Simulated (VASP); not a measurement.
# CrN (Pm-3m) in VASP: further runs, part 2 of 2

VASP 6.6.1. Earlier steps stand in the parts before.

### Step 3. Single point, PBE, collinear spin, ferromagnetic start

Input file INCAR:

```
SYSTEM = CrN
  ALGO = Normal
  EDIFF = 1E-6
  ENCUT = 600
  GGA = PE
  GGA_COMPAT = .FALSE.
  ISIF = 2
  ISMEAR = -1
  ISPIN = 2
  LASPH = .TRUE.
  LCHARG = .FALSE.
  LMAXMIX = 4
  LORBIT = 11
  LREAL = .FALSE.
  LWAVE = .FALSE.
  MAGMOM = 4.5 0
  NBANDS = 20
  NELM = 200
  PREC = Accurate
  SIGMA = 0.05
```

Input file KPOINTS:

```
k-points
0
G
  11 11 11
  0 0 0
```

Input file POSCAR:

```
CrN
1.0
    2.5086900000      0.0000000000      0.0000000000
    0.0000000000      2.5086900000      0.0000000000
    0.0000000000      0.0000000000      2.5086900000
Cr N
1 1
Direct
    0.5000000000      0.5000000000      0.5000000000
    0.0000000000      0.0000000000      0.0000000000
```

Potentials or basis: VASP PAW PBE potentials, release 64 (Cr_pv, N).

Launch:

```console
cat potpaw_PBE.64/Cr_pv/POTCAR potpaw_PBE.64/N/POTCAR > POTCAR
mpirun -np 1 vasp_std > vasp.out
```

OUTCAR:

```text
SYSTEM = CrN
   EDIFF = 1E-6
   ENCUT = 600
   GGA = PE
   ISIF = 2
   ISMEAR = -1
   ISPIN = 2
   LASPH = .TRUE.
   LORBIT = 11
   LREAL = .FALSE.
   NELM = 200
   PREC = Accurate

 ion  position               nearest neighbor table
   1  0.500  0.500  0.500-   2 2.17   2 2.17   2 2.17   2 2.17   2 2.17   2 2.17   2 2.17   2 2.17

   2  0.000  0.000  0.000-   1 2.17   1 2.17   1 2.17   1 2.17   1 2.17   1 2.17   1 2.17   1 2.17

  LATTYP: Found a simple cubic cell.
 ALAT       =     2.5086900000

  Lattice vectors:

 A1 = (   2.5086900000,   0.0000000000,   0.0000000000)
 A2 = (   0.0000000000,   2.5086900000,   0.0000000000)
 A3 = (   0.0000000000,   0.0000000000,   2.5086900000)

Analysis of symmetry for initial positions (statically):
=====================================================================
 Subroutine PRICEL returns:
 Original cell was already a primitive cell.

 Routine SETGRP: Setting up the symmetry group for a
 simple cubic supercell.

 Subroutine GETGRP returns: Found 48 space group operations
 (whereof 48 operations were pure point group operations)
 out of a pool of 48 trial point group operations.

[... 1293 lines left out ...]

------------------------ aborting loop because EDIFF is reached ----------------------------------------

  FORCE on cell =-STRESS in cart. coord.  units (eV):
  Direction    XX          YY          ZZ          XY          YZ          ZX
  --------------------------------------------------------------------------------------
  -------------------------------------------------------------------------------------
  Total       -0.0072254     -0.0072254     -0.0072254     -0.0000000     -0.0000000     -0.0000000
  in kB       -0.7332117     -0.7332117     -0.7332117     -0.0000000     -0.0000000     -0.0000000
  external PRESSURE =      -0.7332117 kB  Pullay stress =       0.0000000 kB

 VOLUME and BASIS-vectors are now :
 -----------------------------------------------------------------------------
  energy-cutoff  :      600.00
  volume of cell :       15.79
      direct lattice vectors                 reciprocal lattice vectors
     2.508690000  0.000000000  0.000000000     0.398614416  0.000000000  0.000000000
     0.000000000  2.508690000  0.000000000     0.000000000  0.398614416  0.000000000
     0.000000000  0.000000000  2.508690000     0.000000000  0.000000000  0.398614416

 POSITION                                       TOTAL-FORCE (eV/Angst)
 -----------------------------------------------------------------------------------
      1.25435      1.25435      1.25435         0.000000      0.000000      0.000000
      0.00000      0.00000      0.00000         0.000000      0.000000      0.000000
 -----------------------------------------------------------------------------------
    total drift:                               -0.000000      0.000000     -0.000000

  FREE ENERGIE OF THE ION-ELECTRON SYSTEM (eV)
  ---------------------------------------------------
  free  energy   TOTEN  =       -17.5573758867 eV

  energy  without entropy=      -17.5469180715  energy(sigma->0) =      -17.55214698

 total charge

# of ion       s       p       d       tot
------------------------------------------
    1        0.311   6.361   4.324  10.996
    2        1.265   2.392   0.000   3.657
--------------------------------------------------
tot          1.576   8.753   4.324  14.653

 magnetization (x)

# of ion       s       p       d       tot
------------------------------------------
    1        0.010   0.016   0.957   0.983
    2        0.002  -0.127   0.000  -0.125
--------------------------------------------------
tot          0.011  -0.111   0.957   0.858
```

stdout:

```text
POSCAR found type information on POSCAR CrN
 POSCAR found :  2 types and       2 ions
 scaLAPACK will be used
 LDA part: xc-table for (Slater+PW92), standard interpolation
 POSCAR, INCAR and KPOINTS ok, starting setup
 FFT: planning ... GRIDC
 FFT: planning ... GRID_SOFT
 FFT: planning ... GRID
 WAVECAR not read
 entering main loop
```

Run time: 29 s. Hardware: 1 thread of Intel Xeon 6455B, shared host; peak memory 0.15 GiB.

Results:

```yaml
Free_energy: -17.5574 eV
Pressure: -0.1 GPa
Net_moment: 0.87 μB per cell
Site_moments: Cr +0.98; N -0.12 μB
Valence_electrons_inside_the_program's_atomic_spheres: Cr 11.00; N 3.66
```

Caveat: the moment fell far below its start of 4.5 μB, so a state of higher moment may lie lower in energy; a cell with one magnetic atom can't hold antiferromagnetic order, which such compounds often take. With open d or f shells a metallic result of PBE can be an artefact of self-interaction; +U or a hybrid may open a gap.

### Step 4. Single point, PBE, collinear spin, ferromagnetic start

This run uses another cell than the first one, of 8.05 Å³/atom, 1.020 times its volume.

Input file INCAR:

```
ALGO = Normal
EDIFF = 1E-6
ENCUT = 600
GGA = PE
GGA_COMPAT = False
ISIF = 2
ISMEAR = -1
ISPIN = 2
LASPH = True
LCHARG = False
LMAXMIX = 4
LORBIT = 11
LREAL = False
LWAVE = False
MAGMOM = 3 0
NBANDS = 20
NELM = 200
PREC = Accurate
SIGMA = 0.05
```

Input file KPOINTS:

```
k-points
0
Gamma
  11 11 11
```

Input file POSCAR:

```
CrN
1.0
    2.5253043252      0.0000000000      0.0000000000
    0.0000000000      2.5253043252      0.0000000000
    0.0000000000      0.0000000000      2.5253043252
Cr N
1 1
Direct
    0.5000000000      0.5000000000      0.5000000000
    0.0000000000      0.0000000000      0.0000000000
```

Potentials or basis: VASP PAW PBE potentials, release 64 (Cr_pv, N).

Launch:

```console
cat potpaw_PBE.64/Cr_pv/POTCAR potpaw_PBE.64/N/POTCAR > POTCAR
mpirun -np 1 vasp_std > vasp.out
```

OUTCAR:

```text
EDIFF = 1E-6
   ENCUT = 600
   GGA = PE
   ISIF = 2
   ISMEAR = -1
   ISPIN = 2
   LASPH = True
   LORBIT = 11
   LREAL = False
   NELM = 200
   PREC = Accurate

 ion  position               nearest neighbor table
   1  0.500  0.500  0.500-   2 2.19   2 2.19   2 2.19   2 2.19   2 2.19   2 2.19   2 2.19   2 2.19

   2  0.000  0.000  0.000-   1 2.19   1 2.19   1 2.19   1 2.19   1 2.19   1 2.19   1 2.19   1 2.19

  LATTYP: Found a simple cubic cell.
 ALAT       =     2.5253043252

  Lattice vectors:

 A1 = (   2.5253043252,   0.0000000000,   0.0000000000)
 A2 = (   0.0000000000,   2.5253043252,   0.0000000000)
 A3 = (   0.0000000000,   0.0000000000,   2.5253043252)
[... 1317 lines left out ...]
 VOLUME and BASIS-vectors are now :
 -----------------------------------------------------------------------------
  energy-cutoff  :      600.00
  volume of cell :       16.10
      direct lattice vectors                 reciprocal lattice vectors
     2.525304325  0.000000000  0.000000000     0.395991877  0.000000000  0.000000000
     0.000000000  2.525304325  0.000000000     0.000000000  0.395991877  0.000000000
     0.000000000  0.000000000  2.525304325     0.000000000  0.000000000  0.395991877

 POSITION                                       TOTAL-FORCE (eV/Angst)
 -----------------------------------------------------------------------------------
      1.26265      1.26265      1.26265         0.000000      0.000000      0.000000
      0.00000      0.00000      0.00000         0.000000      0.000000      0.000000
 -----------------------------------------------------------------------------------
    total drift:                               -0.000000      0.000000     -0.000000

  FREE ENERGIE OF THE ION-ELECTRON SYSTEM (eV)
  ---------------------------------------------------
  free  energy   TOTEN  =       -17.5520918561 eV

  energy  without entropy=      -17.5410025671  energy(sigma->0) =      -17.54654721

 total charge

# of ion       s       p       d       tot
------------------------------------------
    1        0.304   6.347   4.297  10.949
    2        1.265   2.377   0.000   3.642
--------------------------------------------------
tot          1.570   8.724   4.297  14.591

 magnetization (x)

# of ion       s       p       d       tot
------------------------------------------
    1        0.010   0.016   0.996   1.023
    2        0.002  -0.136   0.000  -0.134
--------------------------------------------------
tot          0.012  -0.119   0.996   0.889
```

OSZICAR:

```text
N       E                     dE             d eps       ncg     rms          rms(c)
DAV:   1     0.147428627763E+03    0.14743E+03   -0.10289E+04  4496   0.116E+03
DAV:   2    -0.151235754620E+02   -0.16255E+03   -0.14991E+03  4748   0.325E+02
DAV:   3    -0.213754068236E+02   -0.62518E+01   -0.61210E+01  5204   0.668E+01
DAV:   4    -0.214095549287E+02   -0.34148E-01   -0.34125E-01  4868   0.503E+00
DAV:   5    -0.214096968435E+02   -0.14191E-03   -0.14191E-03  5028   0.318E-01    0.222E+01
DAV:   6    -0.202984782089E+02    0.11112E+01   -0.76523E+00  5296   0.481E+01    0.162E+01
DAV:   7    -0.178667147813E+02    0.24318E+01   -0.78529E+00  4760   0.326E+01    0.655E+00
DAV:   8    -0.175642901723E+02    0.30242E+00   -0.41059E-01  5052   0.807E+00    0.205E+00
DAV:   9    -0.175508383245E+02    0.13452E-01   -0.37743E-02  5488   0.234E+00    0.901E-01
DAV:  10    -0.175524096096E+02   -0.15713E-02   -0.57793E-03  4716   0.875E-01    0.340E-01
DAV:  11    -0.175521774187E+02    0.23219E-03   -0.62786E-04  5184   0.250E-01    0.118E-01
DAV:  12    -0.175520930079E+02    0.84411E-04   -0.19809E-04  5004   0.174E-01    0.528E-02
DAV:  13    -0.175520929369E+02    0.70996E-07   -0.10842E-05  4820   0.414E-02    0.162E-02
DAV:  14    -0.175520919035E+02    0.10334E-05   -0.32263E-06  4804   0.152E-02    0.809E-03
DAV:  15    -0.175520918561E+02    0.47387E-07   -0.56677E-07  2556   0.818E-03
   1 F= -.17552092E+02 E0= -.17546547E+02  d E =-.110893E-01  mag=     0.8961
```

stdout:

```text
POSCAR found type information on POSCAR CrN
 POSCAR found :  2 types and       2 ions
 scaLAPACK will be used
 LDA part: xc-table for (Slater+PW92), standard interpolation
 POSCAR, INCAR and KPOINTS ok, starting setup
 FFT: planning ... GRIDC
 FFT: planning ... GRID_SOFT
 FFT: planning ... GRID
 WAVECAR not read
 entering main loop
```

It took 30 s on 1 thread of Intel Xeon 6455B, shared host; peak memory 0.16 GiB.

What came out:

| Quantity | Value |
| --- | --- |
| Free energy | -17.5521 eV |
| Pressure | -6.0 GPa |
| Net moment | 0.90 μB per cell |
| Site moments | Cr +1.02; N -0.13 μB |
| Valence electrons inside the program's atomic spheres | Cr 10.95; N 3.64 |

Caveat: a cell with one magnetic atom can't hold antiferromagnetic order, which such compounds often take.
